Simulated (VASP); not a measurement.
Computed with modified Becke-Johnson potential (mBJ), VASP's LDA PAW potentials (set 64) (plane waves; VASP 6.6.1).

VASP ran on this input.

**KPOINTS_OPT**
```
k-points along high-symmetry lines
15
Line-mode
Reciprocal
  0.000000   0.000000   0.000000 ! GAMMA
  0.500000   0.500000   0.000000 ! S

  0.000000   0.000000   0.000000 ! GAMMA
  0.000000   0.000000   0.500000 ! Z

  0.000000   0.000000   0.000000 ! GAMMA
  0.500000   0.000000   0.000000 ! X

  0.000000   0.000000   0.000000 ! GAMMA
  0.000000   0.500000   0.000000 ! Y

  0.000000   0.000000   0.000000 ! GAMMA
  0.500000   0.000000   0.500000 ! U

  0.000000   0.000000   0.000000 ! GAMMA
  0.000000   0.500000   0.500000 ! T

  0.500000   0.500000   0.000000 ! S
  0.500000   0.500000   0.500000 ! R

  0.000000   0.000000   0.500000 ! Z
  0.500000   0.500000   0.500000 ! R
```

**INCAR**
```
SYSTEM  =  Sn
PREC  =  Accurate; ENCUT  =  400; LREAL  =  .False.
LASPH  =  .True.
EDIFF  =  1E-6; NELM  =  200; ALGO  =  Normal
LMAXMIX  =  4; LMIXTAU  =  .True.
ISMEAR  =  0; SIGMA  =  0.05
METAGGA  =  MBJ
ISIF  =  0
LWAVE  =  .False.; LCHARG  =  .False.; LORBIT  =  11
```

**POSCAR**
```
Sn
1
    4.7101104967     0.0000000000     0.0000000000
    0.0000000000     4.7101104967     0.0000000000
    0.0000000000     0.0000000000     6.2373345345
Sn
4
Direct
  0.0000000000   1.0000000000   1.0000000000
  0.5000000000   0.0000000000   0.2500000000
  0.5000000000   0.5000000000   0.5000000000
  0.0000000000   0.5000000000   0.7500000000
```

KPOINTS:
```
Regular mesh
0
G
  5 5 4
0 0 0
```

POTCAR, in this order: Sn_d (LDA.64 set). Program: vasp_std. Read from the step before: WAVECAR.

The run wrote:

### OSZICAR
```
       N       E                     dE             d eps       ncg     rms          rms(c)
DAV:   1    -0.316793012650E+03   -0.31679E+03   -0.33637E+00  1598   0.210E+01    0.175E+00
DAV:   2    -0.317005831285E+03   -0.21282E+00   -0.15489E+00  1188   0.738E+00    0.220E+00
DAV:   3    -0.316858030733E+03    0.14780E+00   -0.94090E-02  1746   0.179E+00    0.206E+00
DAV:   4    -0.315874020204E+03    0.98401E+00   -0.84374E-01  1358   0.734E+00    0.517E-01
DAV:   5    -0.315908855586E+03   -0.34835E-01   -0.58314E-01  1291   0.606E+00    0.484E-01
DAV:   6    -0.315604454690E+03    0.30440E+00   -0.12025E-01  1197   0.294E+00    0.258E-01
DAV:   7    -0.315623237860E+03   -0.18783E-01   -0.39725E-03  1217   0.536E-01    0.203E-01
DAV:   8    -0.315615181822E+03    0.80560E-02   -0.18654E-04  2064   0.716E-02    0.200E-01
DAV:   9    -0.315620059343E+03   -0.48775E-02   -0.97852E-05  1448   0.115E-01    0.183E-01
DAV:  10    -0.315565752220E+03    0.54307E-01   -0.66238E-03  1375   0.757E-01    0.842E-02
DAV:  11    -0.315582285179E+03   -0.16533E-01   -0.17478E-03  1188   0.261E-01    0.585E-02
DAV:  12    -0.315574548571E+03    0.77366E-02   -0.14453E-04  1603   0.122E-01    0.702E-02
DAV:  13    -0.315565287190E+03    0.92614E-02   -0.40801E-04  1252   0.101E-01    0.340E-02
DAV:  14    -0.315567177618E+03   -0.18904E-02   -0.44090E-04  1214   0.178E-01    0.270E-02
DAV:  15    -0.315572415703E+03   -0.52381E-02   -0.24672E-05  1224   0.437E-02    0.165E-02
DAV:  16    -0.315571691448E+03    0.72425E-03   -0.28360E-05  1274   0.479E-02    0.931E-03
DAV:  17    -0.315576272084E+03   -0.45806E-02   -0.15684E-05  1122   0.189E-02    0.337E-03
DAV:  18    -0.315577366903E+03   -0.10948E-02   -0.13062E-05  1120   0.267E-02    0.342E-03
DAV:  19    -0.315579403521E+03   -0.20366E-02   -0.42591E-06  1005   0.150E-02    0.372E-03
DAV:  20    -0.315578726316E+03    0.67720E-03   -0.70988E-07   624   0.111E-02    0.180E-03
DAV:  21    -0.315579395621E+03   -0.66930E-03   -0.50302E-07   622   0.878E-03    0.272E-03
DAV:  22    -0.315578677514E+03    0.71811E-03   -0.15142E-07   621   0.306E-03    0.157E-03
DAV:  23    -0.315578314490E+03    0.36302E-03   -0.11226E-07   621   0.192E-03    0.771E-04
DAV:  24    -0.315578197740E+03    0.11675E-03   -0.33175E-08   610   0.112E-03    0.580E-04
DAV:  25    -0.315578151727E+03    0.46012E-04   -0.14362E-08   594   0.122E-03    0.376E-04
DAV:  26    -0.315578088803E+03    0.62924E-04   -0.11540E-08   594   0.737E-04    0.209E-04
DAV:  27    -0.315578087884E+03    0.91825E-06   -0.53630E-09   594   0.484E-04
   1 F= -.31557809E+03 E0= -.31557809E+03  d E =-.685986E-11
       N       E                     dE             ncg
       N       E                     dE             ncg
       N       E                     dE             ncg
       N       E                     dE             ncg
       N       E                     dE             ncg
       N       E                     dE             ncg
       N       E                     dE             ncg
```

**OUTCAR**
```
------------------------ aborting loop because EDIFF is reached ----------------------------------------
  volume of cell :      138.38
      direct lattice vectors                 reciprocal lattice vectors
     4.710110497  0.000000000  0.000000000     0.212309244  0.000000000  0.000000000
     0.000000000  4.710110497  0.000000000     0.000000000  0.212309244  0.000000000
     0.000000000  0.000000000  6.237334535     0.000000000  0.000000000  0.160324894
 POSITION                                       TOTAL-FORCE (eV/Angst)
 -----------------------------------------------------------------------------------
      0.00000      0.00000      0.00000         0.000000      0.000000      0.000000
      2.35506      0.00000      1.55933        -0.000000     -0.000000     -0.000000
      2.35506      2.35506      3.11867        -0.000000      0.000000      0.000000
      0.00000      2.35506      4.67800         0.000000     -0.000000      0.000000
 -----------------------------------------------------------------------------------
    total drift:                                0.000000      0.000000     -0.000000
  FREE ENERGIE OF THE ION-ELECTRON SYSTEM (eV)
  ---------------------------------------------------
  free  energy   TOTEN  =      -315.5780878845 eV

  energy  without entropy=     -315.5780878845  energy(sigma->0) =     -315.57808788

     CMBJ =    1.0000

     CMBJA=   -0.0120

     CMBJB=    1.0230

     CMBJE=    0.5000

    CMBJ =    1.1949

 total charge

# of ion       s       p       d       tot
------------------------------------------
    1        1.050   1.240   9.960  12.250
    2        1.050   1.240   9.960  12.250
    3        1.050   1.240   9.960  12.250
    4        1.050   1.240   9.960  12.250
--------------------------------------------------
tot          4.199   4.960  39.840  49.000
```
(Selected blocks of OUTCAR.)

OUTCAR:
```
 val. band max:        5.4361838825   @ k =   0.0000   0.0000   0.0000

 cond. band min:       5.8713247227   @ k =   0.0000   0.0000   0.0000


 Fermi energy:         5.6505131465

 k-point     1 :       0.0000    0.0000    0.0000
  band No.  band energies     occupation
      1     -16.7255      2.00000
      2     -16.7255      2.00000
      3     -16.7067      2.00000
      4     -16.6855      2.00000
      5     -16.6855      2.00000
      6     -16.6064      2.00000
      7     -16.6031      2.00000
      8     -16.5823      2.00000
      9     -16.5823      2.00000
     10     -16.4495      2.00000
     11     -16.4495      2.00000
     12     -16.4208      2.00000
     13     -16.4208      2.00000
     14     -16.3632      2.00000
     15     -16.3632      2.00000
     16     -16.3375      2.00000
     17     -16.3220      2.00000
     18     -16.3010      2.00000
     19     -16.3010      2.00000
     20     -16.3007      2.00000
     21      -4.8632      2.00000
     22      -1.6593      2.00000
     23      -1.6593      2.00000
     24       2.9248      2.00000
     25       2.9248      2.00000
     26       5.2113      2.00000
     27       5.4362      2.00000
     28       5.4362      2.00000
     29       5.8713      0.00000
     30       6.4533      0.00000
     31       6.4533      0.00000
     32       7.6555      0.00000
     33       7.9051      0.00000

 k-point     2 :       0.2000    0.0000    0.0000
  band No.  band energies     occupation
      1     -16.7483      2.00000
      2     -16.7257      2.00000
      3     -16.7177      2.00000
      4     -16.6990      2.00000
      5     -16.6861      2.00000
      6     -16.5878      2.00000
      7     -16.5843      2.00000
      8     -16.5792      2.00000
      9     -16.5274      2.00000
     10     -16.4754      2.00000
     11     -16.4606      2.00000
     12     -16.4445      2.00000
     13     -16.4210      2.00000
     14     -16.3884      2.00000
     15     -16.3774      2.00000
...
```

mBJ is a potential without an energy functional, so only the levels count. Unless said otherwise, spin-orbit coupling is left out, though it shifts the bands of the heavy elements here.

The compound is Sn in the diamond structure, grey tin, stable below 13 °C. This cell is a film held at an in-plane strain of +2 % and +2 %. The band edges printed above come from the coarse 5 × 5 × 4 mesh and only seem to leave a gap: with the k-points along the high-symmetry lines included, the gap is zero.
